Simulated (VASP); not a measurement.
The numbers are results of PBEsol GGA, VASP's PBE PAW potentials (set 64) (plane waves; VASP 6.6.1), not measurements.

Input for VASP

**POSCAR**
```
GeP3
1.0
  3.5694600000   2.0608280000   3.4853470000
 -3.5694600000   2.0608280000   3.4853470000
  0.0000000000  -4.1216560000   3.4853470000
Ge P
2 6
Cart
  0.0000000000  -0.0000000000   7.7011878777
  0.0000000000   0.0000000000   2.7548531223
 -0.0000000000  -2.1477331168   4.0190930396
  0.0000000000   2.1477331168   6.4369479604
  1.8599920641   1.0738665584   4.0190930396
 -1.8599920641  -1.0738665584   6.4369479604
 -1.8599920641   1.0738665584   4.0190930396
  1.8599920641  -1.0738665584   6.4369479604
```

### INCAR
```
SYSTEM = GeP3
PREC = Accurate
ENCUT = 300
EDIFF = 1E-6
NELM = 100
ALGO = Normal
LREAL = .FALSE.
LASPH = .TRUE.
ISMEAR = -1
SIGMA = 0.136
GGA = PS
LMAXMIX = 4
LWAVE = .FALSE.
LCHARG = .FALSE.
ISIF = 2
```

### KPOINTS
```
K-points
0
Gamma
5 5 5
0 0 0
```

KPOINTS_OPT:
```
k-points along high-symmetry lines
8
Line-mode
Reciprocal
  0.000000   0.000000   0.000000 ! GAMMA
  0.500000   0.500000   0.500000 ! T

  0.500000   0.500000   0.500000 ! T
  0.600256   0.399744   0.500000 ! H_2

  0.500000  -0.399744   0.399744 ! H_0
  0.500000   0.000000   0.000000 ! L

  0.500000   0.000000   0.000000 ! L
  0.000000   0.000000   0.000000 ! GAMMA

  0.000000   0.000000   0.000000 ! GAMMA
  0.449872  -0.449872   0.000000 ! S_0

  0.550128   0.000000   0.449872 ! S_2
  0.500000   0.000000   0.500000 ! F

  0.500000   0.000000   0.500000 ! F
  0.000000   0.000000   0.000000 ! GAMMA
```

POTCAR, in this order: Ge_d P (PBE.64 set). Program: vasp_std.

Q: What will the output report for the number of irreducible k-points (NKPTS), largest plane-wave count, number of space-group operations, FFT grid (NGX, NGY, NGZ)?

A: 
* **number of irreducible k-points (NKPTS)**: 19
* **largest plane-wave count**: 1830
* **number of space-group operations**: 12
* **FFT grid (NGX, NGY, NGZ)**: 30 × 30 × 30

The structure comes from a computed database's GeP3 entry (R-3m); how it stands against other phases isn't given here. The cell was not relaxed at this level.
